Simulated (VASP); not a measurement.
# Which native defect does GePd form most easily?, part 3 of 7

Which native defect is cheapest in GePd, and how does that change with the growth condition? The start is a cell from a database of measured crystal structures.

VASP 6.6.1, plane waves and PAW; the level of theory is named at each step.

So far. Step 2 (Relaxing the host crystal): The run ended after 14 ionic steps, 0.718 eV below its first step, once forces and stress met EDIFFG = -0.02. Step 3 (The supercell without the defect): The host is treated as a metal, as its relaxation found a gap under 0.3 eV or none, and only the neutral defect is run.

### 4. Reference Ge

This step: PBEsol; plane waves and PAW (Ge) (VASP 6.6.1).

System of this step: Ge. The structure is cubic, space group Fd-3m (No. 227). Conventional cell: a = 5.660 Å, b = 5.660 Å, c = 5.660 Å, α = 90.00°, β = 90.00°, γ = 90.00°. Nearest to Ge lie 4 Ge at 2.45 Å.

The reference for Ge is its crystal, relaxed at the cutoff of the large cell.

INCAR reads:

```
SYSTEM = Ge
PREC = Normal
ENCUT = 300
EDIFF = 1E-05
NELM = 120
ISMEAR = 0
SIGMA = 0.1
LREAL = Auto
ALGO = Fast
GGA = PS
NBANDS = 10
LORBIT = 11
LWAVE = .FALSE.
LCHARG = .FALSE.
KPAR = 8
IBRION = 2
NSW = 25
ISIF = 3
EDIFFG = -0.02
POTIM = 0.4
```

POSCAR reads:

```
Ge
1.0
    0.0000000000      2.8300000000      2.8300000000
    2.8300000000      0.0000000000      2.8300000000
    2.8300000000      2.8300000000      0.0000000000
Ge
2
Direct
    0.0000000000      0.0000000000      0.0000000000
    0.2500000000      0.2500000000      0.2500000000
```

KPOINTS reads:

```
Automatic mesh
0
Gamma
8 8 8
0 0 0
```

The projector-augmented-wave data sets are Ge (PBE family, release 64).

On the command line:

```
> mpirun -np 8 vasp_std
```

Log:

```text
[banner, memory and clock lines left out]
running    8 mpi-ranks, on    1 nodes
 distrk:  each k-point on    1 cores,    8 groups
 distr:  one band on    1 cores,    1 groups

 POSCAR found type information on POSCAR Ge
 POSCAR found :  1 types and       2 ions
 [... a notice as in an earlier step ...]

|                                                                             |
|               ----> ADVICE to this user running VASP <----                  |
|                                                                             |
|     You have a (more or less) 'small supercell' and for smaller cells       |
|     it is recommended to use the reciprocal-space projection scheme!        |
|     The real-space optimization is not efficient for small cells and it     |
|     is also less accurate ...                                               |
|     Therefore, set LREAL=.FALSE. in the INCAR file.                         |
|                                                                             |

 [... a notice as in an earlier step ...]

 LDA part: xc-table for (Slater+PW92), standard interpolation
 POSCAR, INCAR and KPOINTS ok, starting setup
 FFT: planning ... GRIDC
 FFT: planning ... GRID_SOFT
 FFT: planning ... GRID
 WAVECAR not read
 entering main loop
       N       E                     dE             d eps       ncg     rms          rms(c)
DAV:   1     0.630124423968E+01    0.63012E+01   -0.25051E+03   588   0.433E+02
DAV:   2    -0.944096948061E+01   -0.15742E+02   -0.15170E+02   786   0.721E+01
DAV:   3    -0.990648874670E+01   -0.46552E+00   -0.46458E+00   738   0.124E+01
DAV:   4    -0.990786820071E+01   -0.13795E-02   -0.13794E-02   708   0.693E-01
DAV:   5    -0.990787001868E+01   -0.18180E-05   -0.18177E-05   682   0.265E-02    0.312E+00
RMM:   6    -0.981808328628E+01    0.89787E-01   -0.22678E-02   580   0.796E-01    0.189E+00
RMM:   7    -0.977402628963E+01    0.44057E-01   -0.53438E-02   580   0.133E+00    0.120E-01
RMM:   8    -0.977470132596E+01   -0.67504E-03   -0.30293E-03   580   0.402E-01    0.298E-02
RMM:   9    -0.977477323983E+01   -0.71914E-04   -0.31935E-04   580   0.129E-01    0.239E-02
RMM:  10    -0.977478138323E+01   -0.81434E-05   -0.37022E-05   506   0.427E-02
   1 F= -.97747814E+01 E0= -.97744727E+01  d E =-.977478E+01
 curvature:   0.00 expect dE= 0.000E+00 dE for cont linesearch  0.000E+00
 trial: gam= 0.00000 g(F)=  0.218E-46 g(S)=  0.126E-01 ort = 0.000E+00 (trialstep = 0.100E+01)
 search vector abs. value=  0.126E-01
 bond charge predicted
       N       E                     dE             d eps       ncg     rms          rms(c)
DAV:   1    -0.978501718428E+01   -0.10244E-01   -0.17164E-01   634   0.192E+00    0.325E-01
RMM:   2    -0.978114149834E+01    0.38757E-02   -0.24041E-03   580   0.333E-01    0.181E-01
RMM:   3    -0.977919417105E+01    0.19473E-02   -0.25786E-03   580   0.275E-01    0.334E-02
RMM:   4    -0.977920605360E+01   -0.11883E-04   -0.13724E-04   580   0.796E-02    0.225E-02
RMM:   5    -0.977920903008E+01   -0.29765E-05   -0.97082E-06   437   0.197E-02
   2 F= -.97792090E+01 E0= -.97788798E+01  d E =-.442765E-02
 trial-energy change:   -0.004428  1 .order   -0.004609   -0.012618    0.003401
 step:   0.7759(harm=  0.7877)  dis= 0.00000  next Energy=    -9.779592 (dE=-0.481E-02)
 bond charge predicted
       N       E                     dE             d eps       ncg     rms          rms(c)
DAV:   1    -0.977987092007E+01   -0.66487E-03   -0.87564E-03   638   0.438E-01    0.729E-02
RMM:   2    -0.977968266756E+01    0.18825E-03   -0.11331E-04   580   0.740E-02    0.406E-02
RMM:   3    -0.977958987885E+01    0.92789E-04   -0.12706E-04   580   0.610E-02    0.751E-03
RMM:   4    -0.977959037412E+01   -0.49527E-06   -0.67852E-06   388   0.177E-02
   3 F= -.97795904E+01 E0= -.97792735E+01  d E =-.480899E-02
 curvature:  -0.39 expect dE=-0.367E-07 dE for cont linesearch -0.367E-07
 trial: gam=-0.00272 g(F)=  0.132E-46 g(S)=  0.936E-07 ort = 0.344E-04 (trialstep = 0.955E+00)
 search vector abs. value=  0.101E-09
 reached required accuracy - stopping structural energy minimisation
```

It took 2.2 s on 8 MPI ranks of Intel Xeon 6975P-C (Granite Rapids), shared host; peak memory 0.89 GiB.

Parts of OUTCAR (step 4):

```text
  LATTYP: Found a face centered cubic cell.
 ALAT       =     5.6600000000

 Subroutine GETGRP returns: Found 48 space group operations
 (whereof 24 operations were pure point group operations)

The static configuration has the point symmetry T_d .
 The point group associated with its full space group is O_h .

 Found     29 irreducible k-points:

   k-points           NKPTS =     29   k-points in BZ     NKDIM =     29   number of bands    NBANDS=     10

   dimension x,y,z NGX =    18 NGY =   18 NGZ =   18
   dimension x,y,z NGXF=    36 NGYF=   36 NGZF=   36

   ENCUT  =  300.0 eV  22.05 Ry    4.70 a.u.   5.65  5.65  5.65*2*pi/ulx,y,z

   NELECT =       8.0000    total number of electrons

 E-fermi :   3.4490

 k-point     1 :       0.0000    0.0000    0.0000
  band No.  band energies     occupation
      1      -9.1775      2.00000
      2       3.2850      1.97964
      3       3.4608      0.86762
      4       3.4608      0.86762
      5       3.4608      0.86761
      6       5.9591      0.00000
      7       5.9591      0.00000
      8       5.9591      0.00000
      9       9.6134      0.00000
     10      12.6681      0.00000

 k-point     2 :       0.1250    0.0000    0.0000
  band No.  band energies     occupation
      1      -8.9913      2.00000
      2       1.0614      2.00000
      3       3.1302      1.99999
      4       3.1302      1.99999
      5       4.3710      0.00000
      6       6.3994      0.00000
      7       6.3994      0.00000
      8       6.8359      0.00000
      9      10.5521      0.00000
    ...

  Total        0.0012713      0.0012713      0.0012713      0.0000000      0.0000000     -0.0000000
  in kB        0.0440045      0.0440045      0.0440045      0.0000000      0.0000000     -0.0000000
  external PRESSURE =       0.0440045 kB  Pullay stress =       0.0000000 kB

  energy-cutoff  :      300.00
  volume of cell :       46.29
      direct lattice vectors                 reciprocal lattice vectors
     0.000000000  2.849782632  2.849782632    -0.175451978  0.175451978  0.175451978
     2.849782632  0.000000000  2.849782632     0.175451978 -0.175451978  0.175451978
     2.849782632  2.849782632  0.000000000     0.175451978  0.175451978 -0.175451978

 POSITION                                       TOTAL-FORCE (eV/Angst)
 -----------------------------------------------------------------------------------
      0.00000      0.00000      0.00000        -0.000000     -0.000000     -0.000000
      1.42489      1.42489      1.42489         0.000000      0.000000      0.000000
 -----------------------------------------------------------------------------------
    total drift:                               -0.000000     -0.000000     -0.000000

  FREE ENERGIE OF THE ION-ELECTRON SYSTEM (eV)
  ---------------------------------------------------
  free  energy   TOTEN  =        -9.7795903741 eV

  energy  without entropy=       -9.7789565728  energy(sigma->0) =       -9.77927347

 total charge
# of ion       s       p       d       tot
------------------------------------------
    1        1.137   1.238   0.058   2.433
    2        1.137   1.238   0.058   2.433
--------------------------------------------------
tot          2.274   2.476   0.116   4.866

[... 1 part as in an earlier step ...]

[... 7 further parts left out ...]
```

CONTCAR:

```
Ge
   1.00000000000000
     0.0000000000000000    2.8497826316323240    2.8497826316323240
     2.8497826316323240    0.0000000000000000    2.8497826316323240
     2.8497826316323240    2.8497826316323240    0.0000000000000000
  Ge
     2
Direct
     0.0000000000000000    0.0000000000000000    0.0000000000000000
     0.2500000000000000    0.2500000000000000    0.2500000000000000
```

The run keeps the 48 symmetry operations of its start, so it cannot find a distortion of lower symmetry.

Relaxation path:

```csv
step,energy less that of the first step (eV),largest force (eV/Å),pressure (GPa),volume (Å³)
1,0.0000,0.0000,1.65,45.33
2,-0.0044,0.0000,-0.43,46.57
3,-0.0048,0.0000,0.00,46.29
```

```csv
"conventional cell, symmetrised",before,after,change
a (Å),5.660,5.700,+0.7 %
b (Å),5.660,5.700,+0.7 %
c (Å),5.660,5.700,+0.7 %
volume (Å³/atom),22.67,23.14,+2.1 %
```

Final coordinates:

```
Ge
1.0
     0.00000    2.84978    2.84978
     2.84978    0.00000    2.84978
     2.84978    2.84978    0.00000
Ge
2
Cartesian
  0.0000 0.0000 0.0000
  1.4249 1.4249 1.4249
```

This step gave:

```yaml
electronic_cycles: 19
electrons: 8
free_energy_toten: -9.780 eV
energy_at_zero_smearing: -9.779 eV
fermi_energy: 3.449 eV
```

The run ended after 3 ionic steps, 0.005 eV below its first step, once forces and stress met EDIFFG = -0.02.

Semilocal functionals make gaps too small and can close small ones, so a metal at this level may be a semiconductor in fact.

Energy at zero smearing: -9.77927 eV.

### 5. Reference Pd

This step: PBEsol; plane waves and PAW (Pd) (VASP 6.6.1).

System of this step: Pd. It takes space group Fm-3m (No. 225, cubic). Conventional cell: a = 3.890 Å, b = 3.890 Å, c = 3.890 Å, α = 90.00°, β = 90.00°, γ = 90.00°. Nearest to Pd lie 12 Pd at 2.75 Å.

The reference for Pd is its crystal, relaxed at the cutoff of the large cell.

INCAR, as its differences from that of step 4:

```diff
@@ -1,2 +1,2 @@
-SYSTEM = Ge
+SYSTEM = Pd
 PREC = Normal
@@ -5,3 +5,3 @@
 NELM = 120
-ISMEAR = 0
+ISMEAR = 1
 SIGMA = 0.1
@@ -10,3 +10,3 @@
 GGA = PS
-NBANDS = 10
+NBANDS = 11
 LORBIT = 11
```

POSCAR reads:

```
Pd
1.0
    0.0000000000      1.9450000000      1.9450000000
    1.9450000000      0.0000000000      1.9450000000
    1.9450000000      1.9450000000      0.0000000000
Pd
1
Direct
    0.0000000000      0.0000000000      0.0000000000
```

KPOINTS reads:

```
Automatic mesh
0
Gamma
12 12 12
0 0 0
```

Potentials, in the order of the species: Pd (PBE family, release 64).

On the command line:

```
> mpirun -np 8 vasp_std
```

Log:

```text
[banner, memory and clock lines left out]
running    8 mpi-ranks, on    1 nodes
 distrk:  each k-point on    1 cores,    8 groups
 distr:  one band on    1 cores,    1 groups

 POSCAR found type information on POSCAR Pd
 POSCAR found :  1 types and       1 ions
 [... a notice as in an earlier step ...]

 [... a notice as in an earlier step ...]

 [... a notice as in an earlier step ...]

 LDA part: xc-table for (Slater+PW92), standard interpolation
 POSCAR, INCAR and KPOINTS ok, starting setup
 FFT: planning ... GRIDC
 FFT: planning ... GRID_SOFT
 FFT: planning ... GRID
 WAVECAR not read
 entering main loop
       N       E                     dE             d eps       ncg     rms          rms(c)
DAV:   1     0.237629072840E+02    0.23763E+02   -0.36077E+03  1648   0.525E+02
DAV:   2    -0.606317436706E+01   -0.29826E+02   -0.28626E+02  1833   0.135E+02
DAV:   3    -0.635413916609E+01   -0.29096E+00   -0.29042E+00  1877   0.139E+01
DAV:   4    -0.635555007282E+01   -0.14109E-02   -0.14108E-02  1933   0.104E+00
DAV:   5    -0.635556503225E+01   -0.14959E-04   -0.14958E-04  2085   0.911E-02    0.828E+00
RMM:   6    -0.598876452042E+01    0.36680E+00   -0.49698E-01  1584   0.643E+00    0.371E+00
RMM:   7    -0.597533980942E+01    0.13425E-01   -0.84633E-03  1584   0.986E-01    0.195E+00
RMM:   8    -0.597077296394E+01    0.45668E-02   -0.13626E-03  1584   0.329E-01    0.123E-01
RMM:   9    -0.597077528327E+01   -0.23193E-05   -0.15448E-04  1568   0.924E-02    0.228E-02
RMM:  10    -0.597078156727E+01   -0.62840E-05   -0.36604E-05  1368   0.440E-02
   1 F= -.59707816E+01 E0= -.59700929E+01  d E =-.597078E+01
 curvature:   0.00 expect dE= 0.000E+00 dE for cont linesearch  0.000E+00
 trial: gam= 0.00000 g(F)=  0.000E+00 g(S)=  0.121E-01 ort = 0.000E+00 (trialstep = 0.100E+01)
 search vector abs. value=  0.121E-01
 bond charge predicted
       N       E                     dE             d eps       ncg     rms          rms(c)
DAV:   1    -0.613766562986E+01   -0.16689E+00   -0.30459E+00  1755   0.171E+01    0.293E+00
RMM:   2    -0.596947233200E+01    0.16819E+00   -0.22205E-01  1584   0.418E+00    0.578E-01
RMM:   3    -0.596786610777E+01    0.16062E-02   -0.44376E-03  1584   0.654E-01    0.346E-01
RMM:   4    -0.596803016848E+01   -0.16406E-03   -0.13546E-03  1584   0.310E-01    0.345E-02
RMM:   5    -0.596803533321E+01   -0.51647E-05   -0.10374E-04  1531   0.744E-02    0.173E-02
RMM:   6    -0.596803882669E+01   -0.34935E-05   -0.20643E-05  1290   0.321E-02
   2 F= -.59680388E+01 E0= -.59673508E+01  d E =0.274274E-02
[...]
3 F= -.59732277E+01 E0= -.59725506E+01  d E =-.244614E-02
 curvature:  -0.22 expect dE=-0.227E-04 dE for cont linesearch -0.227E-04
 ZBRENT: interpolating
 opt :   0.3471  next Energy=    -5.973246 (dE=-0.246E-02)
 bond charge predicted
       N       E                     dE             d eps       ncg     rms          rms(c)
DAV:   1    -0.597343900506E+01   -0.21796E-03   -0.34500E-03  1868   0.567E-01    0.965E-02
RMM:   2    -0.597324465585E+01    0.19435E-03   -0.30062E-04  1584   0.153E-01    0.227E-02
RMM:   3    -0.597324460415E+01    0.51700E-07   -0.55568E-06   977   0.210E-02
   4 F= -.59732446E+01 E0= -.59725668E+01  d E =-.246304E-02
 curvature:  -0.17 expect dE=-0.108E-06 dE for cont linesearch -0.108E-06
 trial: gam= 0.00000 g(F)=  0.293E-65 g(S)=  0.625E-06 ort =-0.871E-04 (trialstep = 0.869E+00)
 search vector abs. value=  0.625E-06
 reached required accuracy - stopping structural energy minimisation
```

Run time: 1.8 s. Hardware: 8 MPI ranks; peak memory 0.79 GiB.

Parts of OUTCAR (step 5):

```text
   k-points           NKPTS =     72   k-points in BZ     NKDIM =     72   number of bands    NBANDS=     11

   ENCUT  =  300.0 eV  22.05 Ry    4.70 a.u.   3.88  3.88  3.88*2*pi/ulx,y,z

   NELECT =      10.0000    total number of electrons

 E-fermi :   9.8449

 k-point     1 :       0.0000    0.0000    0.0000
  band No.  band energies     occupation
    ...
      2       6.9484      2.00000
      3       6.9484      2.00000
      4       6.9485      2.00000
      5       8.6265      2.00000
      6       8.6265      2.00000
      7      27.0146      0.00000
      8      31.8739      0.00000
      9      31.8739      0.00000
     10      31.8739      0.00000
     11      35.9622      0.00000

  Total        0.0023236      0.0023236      0.0023236      0.0000000      0.0000000      0.0000000
  in kB        0.2562976      0.2562976      0.2562976      0.0000000      0.0000000      0.0000000
  external PRESSURE =       0.2562976 kB  Pullay stress =       0.0000000 kB

 POSITION                                       TOTAL-FORCE (eV/Angst)
 -----------------------------------------------------------------------------------
      0.00000      0.00000      0.00000        -0.000000     -0.000000     -0.000000
 -----------------------------------------------------------------------------------
    total drift:                               -0.000000      0.000000     -0.000000

  FREE ENERGIE OF THE ION-ELECTRON SYSTEM (eV)
  ---------------------------------------------------
  free  energy   TOTEN  =        -5.9732446042 eV

  energy  without entropy=       -5.9712112242  energy(sigma->0) =       -5.97256681

[... 1 part as in an earlier step ...]

[... 15 further parts left out ...]
```

The steps of the relaxation:

```csv
step,energy less that of the first step (eV),largest force (eV/Å),pressure (GPa),volume (Å³)
1,0.0000,0.0000,-3.53,14.72
2,0.0027,0.0000,4.52,14.17
3,-0.0024,0.0000,0.33,14.51
4,-0.0025,0.0000,0.03,14.53
```

```csv
"conventional cell, symmetrised",before,after,change
a (Å),3.890,3.873,-0.4 %
b (Å),3.890,3.873,-0.4 %
c (Å),3.890,3.873,-0.4 %
volume (Å³/atom),14.72,14.53,-1.3 %
```

Final coordinates:

```xyz
1
Lattice="0.0000 1.9366 1.9366 1.9366 0.0000 1.9366 1.9366 1.9366 0.0000" Properties=species:S:1:pos:R:3 pbc="T T T"
Pd    0.0000    0.0000    0.0000
```

Numbers from this step:

```yaml
electronic_cycles: 24
electrons: 10
free_energy_toten: -5.973 eV
energy_at_zero_smearing: -5.973 eV
fermi_energy: 9.845 eV
```

The run ended after 4 ionic steps, 0.002 eV below its first step, once forces and stress met EDIFFG = -0.02.

Energy at zero smearing: -5.97257 eV.

(Continued in part 4 of 7.)

[Lines on the potential files, build, host, timing and source positions are cut from VASP's logs without a mark.]

[Logs are printed without paths, hosts, clocks, repeated set-up lines and the standing remarks that a program may print on its own settings, such as how far it seeks lower states.]

[Hosts, paths, dates, database ids (printed as entryN), source tags and the programs' standing remarks are cut or masked in the printed files.]

[In band tables of VASP the shares of atoms and orbitals are scaled to a sum of 1 inside the atoms' spheres.]

[Runs that stopped without an error message from VASP are left out.]
